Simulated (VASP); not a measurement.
Data:

```
CELL_PARAMETERS angstrom
      0.00000     3.55762     3.50874
      3.49879     0.00000     3.50874
      3.49879     3.55762     0.00000
ATOMIC_POSITIONS crystal
  K  0.00000 0.00000 0.00000
  I  0.48726 0.51274 0.51274
```

Method: PBE GGA, VASP's PBE PAW potentials (set 64) (plane waves; VASP 6.6.1). Settings: 400 eV cut-off, 6×6×6 Γ-centred mesh, Gaussian smearing of 0.050 eV, potentials K_sv I.

Unless said otherwise, spin-orbit coupling is left out, though it shifts the bands of the heavy elements here.

Task: Predict the energy per atom (σ→0), band gap (on the k-mesh) with the smallest direct gap where there is one.

Result: 
The band gap (on the k-mesh) is 3.99 eV and the smallest direct gap (on the k-mesh) comes out as 3.99 eV. The energy per atom (σ→0) is -2.773 eV/atom.

Total energies compare only between runs with the same potentials, cut-off and functional.

The compound is KI in the rock salt structure. The cell was not relaxed at this level, atoms are displaced from their ideal sites.
